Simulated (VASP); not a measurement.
VASP runs on SiRu (space group P2_13) share one base input (PBE GGA, plane waves, VASP's PBE PAW potentials (set 64)) and change the settings named in each case.

**POSCAR**
```
SiRu
1
    4.7486230000     0.0000000000     0.0000000000
    0.0000000000     4.7486230000     0.0000000000
    0.0000000000     0.0000000000     4.7486230000
Si Ru
4 4
Direct
  0.1624200000   0.3375800000   0.6624200000
  0.3375800000   0.6624200000   0.1624200000
  0.6624200000   0.1624200000   0.3375800000
  0.8375800000   0.8375800000   0.8375800000
  0.8705900000   0.6294100000   0.3705900000
  0.6294100000   0.3705900000   0.8705900000
  0.3705900000   0.8705900000   0.6294100000
  0.1294100000   0.1294100000   0.1294100000
```

**KPOINTS**
```
Automatic mesh
0
Gamma
7 7 7
0 0 0
```

INCAR:
```
ENCUT = 300   ! plane-wave cut-off (eV)
ISMEAR = -1
LREAL = .FALSE.
LCHARG = .FALSE.
SIGMA = 0.05   ! width (eV)
ALGO = Normal   ! blocked Davidson
GGA = PE   ! PBE
EDIFF = 1E-6
ISIF = 2
PREC = Accurate
NELM = 100   ! most electronic steps
LASPH = .TRUE.   ! aspherical one-centre terms
LWAVE = .FALSE.
SYSTEM = SiRu
LMAXMIX = 4
```

POTCAR, in this order: Si Ru_pv (PBE.64 set). Program: vasp_std.

| change | E(σ→0) (eV/atom) | pressure (GPa) | largest force (eV/Å) | −TS (eV) |
|---|---|---|---|---|
| base run | -7.9555 | -2.45 | 0.062 | -0.0104 |
| ENCUT = 120 | 2.7168 | -994.84 | 0.361 | -0.0130 |
| ENCUT = 150 | -5.7254 | -356.64 | 0.144 | -0.0210 |
| ENCUT = 180 | -7.5025 | -114.94 | 0.160 | -0.0128 |
| ENCUT = 210 | -7.8599 | -32.47 | 0.127 | -0.0110 |
| ENCUT = 240 | -7.9324 | -8.01 | 0.061 | -0.0106 |
| ENCUT = 270 | -7.9515 | -2.59 | 0.064 | -0.0104 |
| ENCUT = 345 | -7.9567 | -2.96 | 0.054 | -0.0105 |
| ENCUT = 390 | -7.9582 | -2.56 | 0.055 | -0.0105 |
| ENCUT = 450 | -7.9593 | -2.02 | 0.056 | -0.0105 |
| ENCUT = 525 | -7.9595 | -1.97 | 0.057 | -0.0105 |
| ENCUT = 600 | -7.9596 | -1.98 | 0.057 | -0.0105 |
| GGA_COMPAT = .FALSE., LNONCOLLINEAR = .TRUE., LSORBIT = .TRUE., MAGMOM = 0.0 0.0 0.0 0.0 0.0 0.0 0.0 0.0 0.0 0.0 0.0 0.0 0.0 0.0 0.0 0.0 0.0 0.0 0.0 0.0 0.0 0.0 0.0 0.0, program vasp_ncl | -8.0183 | -2.36 | 0.056 | -0.0120 |
 Energies of different potentials or functionals have different zeros.

The structure comes from a computed database's SiRu entry; how it stands against other phases isn't given here. The cell was not relaxed at this level, forces remain on its atoms, its lattice was scaled by up to 2.5 %.
